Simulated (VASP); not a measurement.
The system is Co.

```
Co
1.0
     2.50700    0.00000    0.00000
    -1.25350    2.17113    0.00000
     0.00000    0.00000    4.07000
Co
2
Direct
  0.33333 0.66667 0.25000
  0.66667 0.33333 0.75000
```

```yaml
Program: VASP 6.6.1
Task: relaxation of cell and atoms
Functional: PBEsol
Potentials_or_basis: VASP PAW PBE potentials, release 64 (Co)
Cutoff: 600 eV
k_mesh: 21 × 21 × 10
Occupations: gaussian, width 0.1 eV
Spin: no spin polarisation
```

At the start: pressure -25.2 GPa; volume 11.08 Å³/atom.

Q: How do energy, volume and symmetry change on relaxing?

A: Over 11 steps the energy falls by 107.2 meV/atom and the volume is 9.86 Å³/atom (-11.0 %); space group P6_3/mmc (No. 194, to 0.05 Å).

Step by step:
```
step  energy change (eV)  largest force (eV/Å)  pressure (GPa)  volume (Å³)
   1              0.0000                0.0000          -25.19        22.15
   2              0.2245                0.0000           59.94        17.02
   3             -0.2139                0.0000           -1.19        19.81
   4             -0.2142                0.0000           -0.15        19.74
   5             -0.2142                0.0000            0.42        19.69
   6             -0.2144                0.0000           -0.39        19.76
   7             -0.2144                0.0000           -0.16        19.74
   8             -0.2144                0.0000           -0.27        19.75
   9             -0.2144                0.0000           -0.25        19.74
  10             -0.2144                0.0000            0.12        19.72
  11             -0.2144                0.0000            0.05        19.73
```

Final structure:
```
CELL_PARAMETERS angstrom
2.41744 0.00000 0.00000
-1.20872 2.09356 0.00000
0.00000 0.00000 3.89770
ATOMIC_POSITIONS crystal
Co 0.33333 0.66667 0.25000
Co 0.66667 0.33333 0.75000
```

Caveat: the PAW data sets were made with another functional, which shifts forces and pressure a little; the run has no spin polarisation.

Run time: the PBEsol cell relaxation behind this (2 atoms in its input) took 4.7 min (wall time) on one MPI rank of Intel Xeon 6975P-C (Granite Rapids). Launch command: `mpirun -np 1 vasp_std > vasp.out`. The host was shared, so the time is rough.
